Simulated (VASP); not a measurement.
# InBiF2 in VASP: further runs, part 2 of 2

VASP 6.6.1.

**3. Single point, PBE+D3(BJ)**

This run uses another cell than the first one, of 202.47 Å³/atom, 1.113 times its volume.

The input, INCAR:

```
SYSTEM = InBiF2
ALGO = Fast ; DIPOL = 0.5 0.5 0.473
EDIFF = 1E-7 ; ENCUT = 520
GGA = PE ; IDIPOL = 3
ISIF = 2 ; ISMEAR = 0
IVDW = 12 ; LASPH = .True.
LCHARG = .False. ; LDIPOL = .True.
LREAL = .False. ; LWAVE = .False.
NBANDS = 29 ; NELM = 100
PREC = Accurate ; SIGMA = 0.1
```

The input, KPOINTS:

```
k-points
0
Gamma
  9 9 1
  0 0 0
```

The input, POSCAR:

```
InBiF2
1.0
    5.2590000000      0.0000000000      0.0000000000
   -2.6295000000      4.5544275985      0.0000000000
    0.0000000000      0.0000000000     33.8133333376
In Bi F
1 1 2
Direct
    0.3333333333      0.6666666667      0.4809195722
    0.6666666667      0.3333333333      0.4654325079
    0.3333333333      0.6666666667      0.5439311672
    0.6666666667      0.3333333333      0.4007923659
```

Potentials or basis: VASP PAW PBE potentials, release 64 (In_d, Bi_d, F).

Command:

```
$ cat potpaw_PBE.64/In_d/POTCAR potpaw_PBE.64/Bi_d/POTCAR potpaw_PBE.64/F/POTCAR > POTCAR
$ mpirun -np 1 vasp_std > vasp.out
```

OUTCAR:

```text
SYSTEM = InBiF2
   EDIFF = 1E-7
   ENCUT = 520
   GGA = PE
   ISIF = 2
   ISMEAR = 0
   IVDW = 12
   LASPH = .True.
   LREAL = .False.
   NELM = 100
   PREC = Accurate
 IVDW          = 12

 ion  position               nearest neighbor table
   1  0.333  0.667  0.481-   3 2.13   2 3.08   2 3.08   2 3.08
   2  0.667  0.333  0.465-   4 2.19   1 3.08   1 3.08   1 3.08
   3  0.333  0.667  0.544-   1 2.13
   4  0.667  0.333  0.401-   2 2.19

  LATTYP: Found a hexagonal cell.
 ALAT       =     5.2590000000
 C/A-ratio  =     6.4296127282

  Lattice vectors:

 A1 = (   5.2590000000,   0.0000000000,   0.0000000000)
 A2 = (  -2.6295000000,   4.5544275985,   0.0000000000)
 A3 = (   0.0000000000,   0.0000000000,  33.8133333376)

Analysis of symmetry for initial positions (statically):
=====================================================================
 Subroutine PRICEL returns:
 Original cell was already a primitive cell.

 Routine SETGRP: Setting up the symmetry group for a
 hexagonal supercell.

 Subroutine GETGRP returns: Found  6 space group operations
 (whereof  6 operations were pure point group operations)
 out of a pool of 24 trial point group operations.

The static configuration has the point symmetry C_3v.

Analysis of symmetry for dynamics (positions and initial velocities):
=====================================================================
 Subroutine PRICEL returns:
 Original cell was already a primitive cell.

 Routine SETGRP: Setting up the symmetry group for a
 hexagonal supercell.

 Subroutine GETGRP returns: Found  6 space group operations
 (whereof  6 operations were pure point group operations)
 out of a pool of 24 trial point group operations.

The dynamic configuration has the point symmetry C_3v.

 Subroutine INISYM returns: Found  6 space group operations
 (whereof  6 operations are pure point group operations),
 and found     1 'primitive' translations
[... 111 lines left out ...]
   GGA     = PE    functional components
   LHFCALC =     F    Hartree Fock is set to
   AEXX    =    0.0000 exact exchange contribution
   IVDW    =    12    specifies the selected vdW correction
   LEPSILON=     F    determine dielectric tensor
   LRPA    =     F    only Hartree local field effects (RPA)
 non-spin polarized calculation
 RMM-DIIS sequential band-by-band and
 Gauss-broadening in eV      SIGMA  =   0.10
  energy-cutoff  :      520.00
  volume of cell :      809.89
 maximum number of plane-waves:     21851
 NGX is ok and might be reduce to    40
   NGX = 19   NGY = 19   NGZ =125

 dipolmoment           0.000000      0.000000     -0.000000 electrons x Angstroem

 number of electron      41.9999992 magnetization

 dipolmoment           0.000000      0.000000      0.068348 electrons x Angstroem

 Free energy of the ion-electron system (eV)
  ---------------------------------------------------
  ext. energy  EPLUGINS =         0.00000000
  ---------------------------------------------------
  free energy    TOTEN  =       -14.58650295 eV

  energy without entropy =      -14.58414178  energy(sigma->0) =      -14.58532237

 E-fermi :  -6.4007     XC(G=0):  -1.4378

 val. band max:       -6.4273887327   @ k =   0.0000   0.0000   0.0000
 cond. band min:      -5.9077053668   @ k =   0.1111  -0.0000   0.0000
 fundamental gap:      0.5196833659
 Fermi energy:        -6.4007103211

 k-point     1 :       0.0000    0.0000    0.0000
  band No.  band energies     occupation
      1     -29.3222      2.00000
      2     -28.9978      2.00000
      3     -28.9978      2.00000
      4     -28.9207      2.00000
      5     -28.9207      2.00000
      6     -27.4129      2.00000
[... 373 lines left out ...]
     28       2.3782      0.00000
     29       2.4888      0.00000

------------------------ aborting loop because EDIFF is reached ----------------------------------------

 vacuum level on the upper side and lower side of the slab       (xc-potential included)         0.249        -0.259

 Edisp (eV)   -0.29654

 E8    (eV) :    -0.1424

  FORCE on cell =-STRESS in cart. coord.  units (eV):
  Direction    XX          YY          ZZ          XY          YZ          ZX
  --------------------------------------------------------------------------------------
  -------------------------------------------------------------------------------------
  Total      -1.08484    -1.08484    -7.89654    -0.00000     0.00000     0.00000
  in kB      -2.14611    -2.14611   -15.62150    -0.00000     0.00000     0.00000
  external pressure =       -6.64 kB  Pullay stress =        0.00 kB

 VOLUME and BASIS-vectors are now :
 -----------------------------------------------------------------------------
  energy-cutoff  :      520.00
  volume of cell :      809.89
      direct lattice vectors                 reciprocal lattice vectors
     5.259000000  0.000000000  0.000000000     0.190150219  0.109783280  0.000000000
    -2.629500000  4.554427599  0.000000000     0.000000000  0.219566560  0.000000000
     0.000000000  0.000000000 33.813333338     0.000000000  0.000000000  0.029574132

 POSITION                                       TOTAL-FORCE (eV/Angst)
 -----------------------------------------------------------------------------------
     -0.00000      3.03629     16.26149        -0.000000     -0.000000      1.384787
      2.62950      1.51814     15.73782        -0.000000     -0.000000     -1.553059
     -0.00000      3.03629     18.39213         0.000000      0.000000     -1.683412
      2.62950      1.51814     13.55213        -0.000000     -0.000000      1.851683
 -----------------------------------------------------------------------------------
    total drift:                               -0.000000      0.000000      0.000690

  FREE ENERGIE OF THE ION-ELECTRON SYSTEM (eV)
  ---------------------------------------------------
  free  energy   TOTEN  =       -14.8830449327 eV

  energy  without entropy=      -14.8806837651  energy(sigma->0) =      -14.88186435

 vacuum level on the upper side and lower side of the slab         1.610         1.094
```

It took 17 min on 1 thread of Intel Xeon Platinum 8488C (Sapphire Rapids), shared host; peak memory 1 GiB.

Results:

```
Free energy                : -14.8830 eV
Largest force              : 1.852 eV/Å
Band gap on the k mesh     : none (metal or under the smearing width)
Dispersion energy per atom : -0.074 eV
```

Forces on the atoms (eV/Å):
```
In   0.000  0.000  1.385
Bi   0.000  0.000 -1.553
F    0.000  0.000 -1.683
F    0.000  0.000  1.852
```

Levels at points of the mesh, in eV from the Fermi level:
| k point | band 18 | band 19 | band 20 | band 21 | band 22 | band 23 | band 24 | band 25 |
| --- | --- | --- | --- | --- | --- | --- | --- | --- |
| (0.00, 0.00, 0.00) | -1.63 | -1.63 | -0.80 | -0.03 | -0.03 | 1.67 | 3.92 | 3.92 |

Caveat: spin-orbit coupling is left out, which moves the levels of the heavy elements.
